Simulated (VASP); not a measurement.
# RbZn4Ge3Te3P3 (an interface model) in VASP: a series of runs

One crystal, RbZn4Ge3Te3P3 (an interface model), is run at these levels: PBE; tasks: single point.

All numbers are computed with VASP 6.6.1; they aren't measurements. Logs are shortened: lines on timing, memory, paths and dates and some standing lists are left out, and cuts for length are marked.

**1. Starting point**

The cell holds a interface, 14 atoms: a = 4.137 Å, b = 4.286 Å, c = 19.217 Å, α = 91.05°, β = 89.45°, γ = 88.77°.

The cell was built by a generator and needn't be a form met in nature.

**2. Single point, PBE**

Contents of INCAR:

```
SYSTEM = RbZn4Ge3Te3P3
PREC = Accurate
ENCUT = 520
EDIFF = 1E-6
ISMEAR = 1
SIGMA = 0.15
LREAL = .FALSE.
LASPH = .TRUE.
NELM = 100
ALGO = Fast
ISIF = 2
LWAVE = .FALSE.
LCHARG = .FALSE.
GGA = PE
NBANDS = 79
```

Contents of KPOINTS:

```
Automatic mesh
0
G
  4 4 1
  0 0 0
```

Contents of POSCAR:

```
RbZn4Ge3Te3P3
1.0
   -4.1368960000      0.0452770000     -0.0198720000
   -0.0452770000      4.2859280000      0.0384250000
   -0.0932420000     -0.1802970000    -19.2159440000
Rb Zn P Ge Te
1 4 3 3 3
Direct
    0.0885611865      0.9807566080      0.5579016407
    0.5907309570      0.9829287004      0.7271122891
    0.0934715712      0.4924606743      0.7244663252
    0.5583765723      0.9696570410      0.8817167146
    0.0897089929      0.4602201056      0.8821222242
    0.6028449132      0.4644618609      0.6679484606
    0.5921716456      0.4797274479      0.9466106319
    0.0815422848      0.9688441008      0.8069077650
    0.5589006337      0.2395566392      0.4064562995
    0.0721860650      0.7383795356      0.2452558538
    0.5807273553      0.2384777937      0.0902358112
    0.0706535628      0.7351369881      0.4065524239
    0.5548189831      0.2356806209      0.2439958019
    0.0767387025      0.7288050381      0.0852283594
```

Potentials or basis: VASP PAW PBE potentials, release 64 (Rb_sv, Zn, P, Ge_d, Te).

Launch:

```
$ cat potpaw_PBE.64/Rb_sv/POTCAR potpaw_PBE.64/Zn/POTCAR potpaw_PBE.64/P/POTCAR potpaw_PBE.64/Ge_d/POTCAR potpaw_PBE.64/Te/POTCAR > POTCAR
$ mpirun -np 1 vasp_std > vasp.out
```

OUTCAR:

```text
SYSTEM = RbZn4Ge3Te3P3
   PREC = Accurate
   ENCUT = 520
   EDIFF = 1E-6
   ISMEAR = 1
   LREAL = .FALSE.
   LASPH = .TRUE.
   NELM = 100
   ISIF = 2
   GGA = PE

 ion  position               nearest neighbor table
   1  0.089  0.981  0.558-  12 3.08   6 3.52   6 3.66   9 3.69   6 3.70   6 3.74   9 3.83   2 3.83
                             3 3.85   3 3.86   2 3.88  12 4.39
   2  0.591  0.983  0.727-   6 2.38   6 2.48   8 2.56   8 2.60   3 2.92   3 2.97   3 2.97   4 2.97
                             1 3.83   1 3.88
   3  0.093  0.492  0.724-   6 2.32   6 2.36   8 2.56   8 2.77   2 2.92   2 2.97   2 2.97   5 3.04
                             1 3.85   1 3.86
   4  0.558  0.970  0.882-   8 2.45   7 2.46   7 2.50   8 2.59   5 2.83   5 2.95   2 2.97
   5  0.090  0.460  0.882-   7 2.39   7 2.43   8 2.53   8 2.64   4 2.83   4 2.95   3 3.04
   6  0.603  0.464  0.668-   3 2.32   3 2.36   2 2.38   2 2.48   1 3.52   1 3.66   1 3.70   1 3.74

   7  0.592  0.480  0.947-   5 2.39   5 2.43   4 2.46   4 2.50
   8  0.082  0.969  0.807-   4 2.45   5 2.53   2 2.56   3 2.56   4 2.59   2 2.60   5 2.64   3 2.77

   9  0.559  0.240  0.406-  12 2.90  12 2.99  12 2.99  12 3.03  13 3.12   1 3.69   1 3.83
  10  0.072  0.738  0.245-  13 2.91  13 2.95  13 2.99  13 3.07  14 3.07  12 3.10
  11  0.581  0.238  0.090-  14 2.93  13 2.96  14 2.96  14 2.97  14 3.05
  12  0.071  0.735  0.407-   9 2.90   9 2.99   9 2.99   9 3.03   1 3.08  10 3.10   1 4.39
  13  0.555  0.236  0.244-  10 2.91  10 2.95  11 2.96  10 2.99  10 3.07   9 3.12
  14  0.077  0.729  0.085-  11 2.93  11 2.96  11 2.97  11 3.05  10 3.07

  LATTYP: Found a triclinic cell.
 ALAT       =     4.2863393833
 B/A-ratio  =     4.9424890855
 C/A-ratio  =     0.9652038999
 COS(alpha) =     0.0000201359
 COS(beta)  =     0.0214621265
 COS(gamma) =     0.4212488635

  Lattice vectors:

 A1 = (   0.0452770000,  -4.2859280000,  -0.0384250000)
 A2 = (  -0.0026880000,  -8.7521530000, -19.2927940000)
 A3 = (   4.1368960000,  -0.0452770000,   0.0198720000)

Analysis of symmetry for initial positions (statically):
=====================================================================
 Subroutine PRICEL returns:
 Original cell was already a primitive cell.

 Routine SETGRP: Setting up the symmetry group for a
 triclinic supercell.

 Subroutine GETGRP returns: Found  1 space group operations
 (whereof  1 operations were pure point group operations)
 out of a pool of  2 trial point group operations.

The static configuration has the point symmetry C_1 .

Analysis of symmetry for dynamics (positions and initial velocities):
=====================================================================
 Subroutine PRICEL returns:
 Original cell was already a primitive cell.

 Routine SETGRP: Setting up the symmetry group for a
 triclinic supercell.

 Subroutine GETGRP returns: Found  1 space group operations
 (whereof  1 operations were pure point group operations)
 out of a pool of  2 trial point group operations.

The dynamic configuration has the point symmetry C_1 .

 Subroutine INISYM returns: Found  1 space group operations
 (whereof  1 operations are pure point group operations),
 and found     1 'primitive' translations

----------------------------------------------------------------------------------------

                                     Primitive cell

  volume of cell :     340.6308

  direct lattice vectors                    reciprocal lattice vectors
    -4.136896000  0.045277000 -0.019872000    -0.241760951 -0.002564722  0.001197167
    -0.045277000  4.285928000  0.038425000     0.002564722  0.233368535 -0.002202066
    -0.093242000 -0.180297000-19.215944000     0.000255143  0.000469306 -0.052045760

  length of vectors
     4.137191489  4.286339383 19.217016025     0.241777519  0.233393016  0.052048501

  position of ions in fractional coordinates (direct lattice)
     0.088561187  0.980756608  0.557901641
     0.590730957  0.982928700  0.727112289
     0.093471571  0.492460674  0.724466325
     0.558376572  0.969657041  0.881716715
     0.089708993  0.460220106  0.882122224
     0.602844913  0.464461861  0.667948461
     0.592171646  0.479727448  0.946610632
     0.081542285  0.968844101  0.806907765
     0.558900634  0.239556639  0.406456300
     0.072186065  0.738379536  0.245255854
     0.580727355  0.238477794  0.090235811
     0.070653563  0.735136988  0.406552424
[... 31 lines left out ...]
    -0.060440238 -0.000641180  0.000299292     0.250000000 -0.000000000  0.000000000
     0.000641180  0.058342134 -0.000550517     0.000000000  0.250000000 -0.000000000
     0.000255143  0.000469306 -0.052045760     0.000000000  0.000000000  1.000000000

  Length of vectors
     0.060444380  0.058348254  0.052048501

  Shift w.r.t. Gamma in fractional coordinates (k-lattice)
     0.000000000  0.000000000  0.000000000

 Subroutine IBZKPT returns following result:
 ===========================================

 Found     10 irreducible k-points:

 Following reciprocal coordinates:
            Coordinates               Weight
  0.000000  0.000000  0.000000      1.000000
  0.250000  0.000000  0.000000      2.000000
  0.500000  0.000000  0.000000      1.000000
  0.000000  0.250000  0.000000      2.000000
  0.250000  0.250000  0.000000      2.000000
  0.500000  0.250000  0.000000      2.000000
 -0.250000  0.250000  0.000000      2.000000
  0.000000  0.500000  0.000000      1.000000
  0.250000  0.500000  0.000000      2.000000
  0.500000  0.500000  0.000000      1.000000
   k-points           NKPTS =     10   k-points in BZ     NKDIM =     10   number of bands    NBANDS=     79
   number of dos      NEDOS =    301   number of ions     NIONS =     14
   total plane-waves  NPLWV = 147456
   dimension x,y,z NGX =    32 NGY =   32 NGZ =  144
   dimension x,y,z NGXF=    64 NGYF=   64 NGZF=  288
   ions per type =               1   4   3   3   3
   NGX,Y,Z   is equivalent  to a cutoff of  12.86, 12.41, 12.46 a.u.
   NGXF,Y,Z  is equivalent  to a cutoff of  25.72, 24.82, 24.91 a.u.
 SYSTEM =  RbZn4Ge3Te3P3
   PREC   = accura    normal or accurate (medium, high low for compatibility)
   ISTART =      0    job   : 0-new  1-cont  2-samecut
   ICHARG =      2    charge: 1-file 2-atom 10-const
   ISPIN  =      1    spin polarized calculation?
   LNONCOLLINEAR =      F non collinear calculations
   LSORBIT =      F    spin-orbit coupling
   LASPH  =      T    aspherical Exc in radial PAW
   ENCUT  =  520.0 eV  38.22 Ry    6.18 a.u.   7.69  7.97 35.73*2*pi/ulx,y,z
   NELM   =    100;   NELMIN=  2; NELMDL= -5     # of ELM steps
   EDIFF  = 0.1E-05   stopping-criterion for ELM
[... 8 lines left out ...]
   TEBEG  =    0.0;   TEEND  =   0.0 temperature during run
   PSTRESS=    0.0 pullay stress
   NELECT =     132.0000    total number of electrons
   NUPDOWN=      -1.0000    fix difference up-down
   EMIN   =  10.00;   EMAX   =-10.00  energy-range for DOS
   EFERMI =   0.00;   METHOD = LEGACY
   ISMEAR =     1;   SIGMA  =   0.15  broadening in eV -4-tet -1-fermi 0-gaus
   EFERMI_NEDOS =   21; number of points for ismear=-14 and -15
   IALGO  =     68    algorithm
   IMIX   =      4    mixing-type and parameters
     AMIX     =   0.40;   BMIX     =  1.00
     AMIX_MAG =   1.60;   BMIX_MAG =  1.00
  volume/ion in A,a.u.               =      24.33       164.19
  Fermi-wavevector in a.u.,A,eV,Ry     =   1.193543  2.255470 19.382119  1.424546
  Thomas-Fermi vector in A             =   2.329555
   LORBIT       =      0    0 simple, 1 ext, 2 COOP (PROOUT), +10 PAW based schemes
   GGA     = PE    functional components
   LHFCALC =     F    Hartree Fock is set to
   AEXX    =    0.0000 exact exchange contribution
   IVDW    =     0    specifies the selected vdW correction
   LEPSILON=     F    determine dielectric tensor
   LRPA    =     F    only Hartree local field effects (RPA)
 non-spin polarized calculation
 RMM-DIIS sequential band-by-band and
 Methfessel and Paxton  Order N= 1 SIGMA  =   0.15
  energy-cutoff  :      520.00
  volume of cell :      340.63
 maximum number of plane-waves:      9200
 NGX is ok and might be reduce to    32
   NGX = 15   NGY = 15   NGZ = 71

 number of electron     131.9999997 magnetization

 Free energy of the ion-electron system (eV)
  ---------------------------------------------------
  ext. energy  EPLUGINS =         0.00000000
  ---------------------------------------------------
  free energy    TOTEN  =       -45.83128134 eV

  energy without entropy =      -45.83181074  energy(sigma->0) =      -45.83145781

 E-fermi :   4.2091     XC(G=0):  -9.5134

 val. band max:        4.1562502441   @ k =   0.0000   0.5000   0.0000
 cond. band min:       4.2216746631   @ k =   0.0000   0.0000   0.0000
 fundamental gap:      0.0654244190
 Fermi energy:         4.2091313180

 k-point     1 :       0.0000    0.0000    0.0000
  band No.  band energies     occupation
      1     -23.4086      2.00000
      2     -20.8132      2.00000
      3     -20.8097      2.00000
      4     -20.7941      2.00000
      5     -20.7913      2.00000
      6     -20.7867      2.00000
[... 799 lines left out ...]
     77       8.9952      0.00000
     78       9.1680      0.00000
 [bands above 78 left out]

------------------------ aborting loop because EDIFF is reached ----------------------------------------

  FORCE on cell =-STRESS in cart. coord.  units (eV):
  Direction    XX          YY          ZZ          XY          YZ          ZX
  --------------------------------------------------------------------------------------
  -------------------------------------------------------------------------------------
  Total        4.0674012     -1.3636863      0.5026137      2.1522648     -3.7158854      0.3215598
  in kB       19.1312649     -6.4141803      2.3640735     10.1233063    -17.4778894      1.5124759
  external PRESSURE =       5.0270527 kB  Pullay stress =       0.0000000 kB

 VOLUME and BASIS-vectors are now :
 -----------------------------------------------------------------------------
  energy-cutoff  :      520.00
  volume of cell :      340.63
      direct lattice vectors                 reciprocal lattice vectors
    -4.136896000  0.045277000 -0.019872000    -0.241760951 -0.002564722  0.001197167
    -0.045277000  4.285928000  0.038425000     0.002564722  0.233368535 -0.002202066
    -0.093242000 -0.180297000-19.215944000     0.000255143  0.000469306 -0.052045760

 POSITION                                       TOTAL-FORCE (eV/Angst)
 -----------------------------------------------------------------------------------
     -0.46279      4.10687    -10.68468        -0.068109      0.404098     -1.379706
     -2.55609      4.10841    -13.94612         0.089949     -0.208673     -0.298104
     -0.47653      1.98426    -13.90424        -0.208192     -0.005731     -0.646967
     -2.43606      4.02219    -16.91686        -0.289500      0.156703     -0.570829
     -0.47421      1.81749    -16.93491         0.004933      0.099630     -0.279834
     -2.57722      1.89752    -12.82939         0.211954      0.173637      0.941307
     -2.55974      1.91222    -18.18335         0.088963     -0.464452      0.213854
     -0.45644      4.01060    -15.46989         0.141777     -0.193229      0.490005
     -2.36086      0.97875     -7.81234         0.056556      0.091662      0.850079
     -0.35493      3.12369     -4.68589         0.004911      0.068210      0.450318
     -2.42162      1.03212     -1.73634        -0.073045      0.382834      0.468765
     -0.36348      3.08064     -7.78544         0.037628     -0.464299      1.158463
     -2.32865      0.99124     -4.69058        -0.095194     -0.056520     -0.683870
     -0.35840      3.11171     -1.61126         0.097371      0.016129     -0.713482
 -----------------------------------------------------------------------------------
    total drift:                                0.001523      0.001675      0.008894

  FREE ENERGIE OF THE ION-ELECTRON SYSTEM (eV)
  ---------------------------------------------------
  free  energy   TOTEN  =       -45.8312813391 eV

  energy  without entropy=      -45.8318107430  energy(sigma->0) =      -45.83145781
```

Run time: 30 min. Hardware: 1 thread of Intel Xeon Platinum 8488C (Sapphire Rapids), shared host; peak memory 0.54 GiB.

Results:

| Property | Result |
| --- | --- |
| Free energy | -45.8313 eV |
| Pressure | 0.5 GPa |
| Largest force | 1.439 eV/Å |
| Band gap on the k mesh | 0.07 eV, indirect (least direct gap 0.11 eV) |

Forces in eV/Å, atoms in the order of the input:
```
Rb  -0.068  0.404 -1.380
Zn   0.090 -0.209 -0.298
Zn  -0.208 -0.006 -0.647
Zn  -0.289  0.157 -0.571
Zn   0.005  0.100 -0.280
P    0.212  0.174  0.941
P    0.089 -0.464  0.214
P    0.142 -0.193  0.490
Ge   0.057  0.092  0.850
Ge   0.005  0.068  0.450
Ge  -0.073  0.383  0.469
Te   0.038 -0.464  1.158
Te  -0.095 -0.057 -0.684
Te   0.097  0.016 -0.713
```

Levels at points of the mesh, in eV from the valence-band top:
| k point | band 64 | band 65 | band 66 | band 67 | band 68 | band 69 |
| --- | --- | --- | --- | --- | --- | --- |
| (0.00, 0.00, 0.00) | -0.46 | -0.33 | -0.04 | 0.07 | 1.23 | 1.36 |
| (0.50, 0.00, 0.00) | -0.56 | -0.49 | -0.03 | 0.30 | 0.34 | 0.51 |
| (0.00, 0.50, 0.00) | -0.26 | -0.19 | 0.00 | 0.47 | 0.57 | 0.88 |
| (0.50, 0.50, 0.00) | -2.06 | -1.36 | -0.78 | 0.68 | 1.54 | 2.16 |

Caveat: spin-orbit coupling is left out, which moves the levels of the heavy elements.

**3. Single point, PBE**

Contents of INCAR:

```
SYSTEM = RbZn4Ge3Te3P3
  ALGO = Fast
  EDIFF = 1E-6
  ENCUT = 520
  GGA = PE
  ISIF = 2
  ISMEAR = 1
  LASPH = .TRUE.
  LCHARG = .FALSE.
  LREAL = .FALSE.
  LWAVE = .FALSE.
  NBANDS = 79
  NELM = 100
  PREC = Accurate
  SIGMA = 0.15
```

Contents of KPOINTS:

```
k-points
0
G
  4 4 1
  0 0 0
```

Contents of POSCAR:

```
RbZn4Ge3Te3P3
1.0
   -4.1368960000      0.0452770000     -0.0198720000
   -0.0452770000      4.2859280000      0.0384250000
   -0.0932420000     -0.1802970000    -19.2159440000
Rb Zn P Ge Te
1 4 3 3 3
Direct
    0.0836905382      0.9832792703      0.5603055675
    0.5898962274      0.9911703524      0.7249676780
    0.0866771252      0.4942158776      0.7237954481
    0.5572413128      0.9585860427      0.8812846337
    0.0913160687      0.4588749630      0.8828686552
    0.6125325883      0.4653821769      0.6706664040
    0.5920277315      0.4762971714      0.9467357911
    0.0753926202      0.9827900408      0.8072841233
    0.5645620177      0.2421153836      0.4058513236
    0.0777019792      0.7443006420      0.2439811783
    0.5840256249      0.2355208360      0.0906463992
    0.0707774106      0.7259321551      0.4067928931
    0.5482491551      0.2411389371      0.2442591921
    0.0810514269      0.7261819176      0.0844505420
```

Potentials or basis: VASP PAW PBE potentials, release 64 (Rb_sv, Zn, P, Ge_d, Te).

Launch:

```
$ cat potpaw_PBE.64/Rb_sv/POTCAR potpaw_PBE.64/Zn/POTCAR potpaw_PBE.64/P/POTCAR potpaw_PBE.64/Ge_d/POTCAR potpaw_PBE.64/Te/POTCAR > POTCAR
$ mpirun -np 1 vasp_std > vasp.out
```

Wall time 33 min (1 thread of Intel Xeon Platinum 8488C (Sapphire Rapids), shared host); peak memory 0.55 GiB.

The run converged. Its results:

| Quantity | Value |
| --- | --- |
| Free energy | -45.7376 eV |
| Pressure | 0.8 GPa |
| Largest force | 1.848 eV/Å |
| Band gap on the k mesh | none (metal or under the smearing width) |

Forces on the atoms (eV/Å):
```
Rb  -0.093  0.337 -1.052
Zn   0.180 -0.537 -0.682
Zn  -0.931  0.099 -1.069
Zn  -0.258  0.262 -0.529
Zn   0.036  0.115 -0.255
P    0.948  0.455  1.520
P    0.045 -0.533  0.188
P    0.037 -0.297  0.635
Ge   0.014  0.228  0.789
Ge   0.018  0.092  0.440
Ge  -0.096  0.362  0.441
Te   0.100 -0.508  0.934
Te  -0.151 -0.131 -0.629
Te   0.150  0.054 -0.730
```

Stress tensor (GPa, compression positive):
```
 2.37  1.05  0.48
 1.05 -0.22 -1.57
 0.48 -1.57  0.21
```

Levels at points of the mesh, in eV from the Fermi level:
| k point | band 64 | band 65 | band 66 | band 67 | band 68 | band 69 |
| --- | --- | --- | --- | --- | --- | --- |
| (0.00, 0.00, 0.00) | -0.62 | -0.41 | -0.05 | -0.01 | 1.07 | 1.21 |
| (0.50, 0.00, 0.00) | -0.60 | -0.56 | -0.10 | 0.24 | 0.26 | 0.46 |
| (0.00, 0.50, 0.00) | -0.32 | -0.25 | -0.07 | 0.38 | 0.52 | 0.82 |
| (0.50, 0.50, 0.00) | -2.11 | -1.45 | -0.87 | 0.61 | 1.32 | 2.08 |

Caveat: the k mesh is coarse (spacing up to 0.38 Å⁻¹), so the values aren't converged.
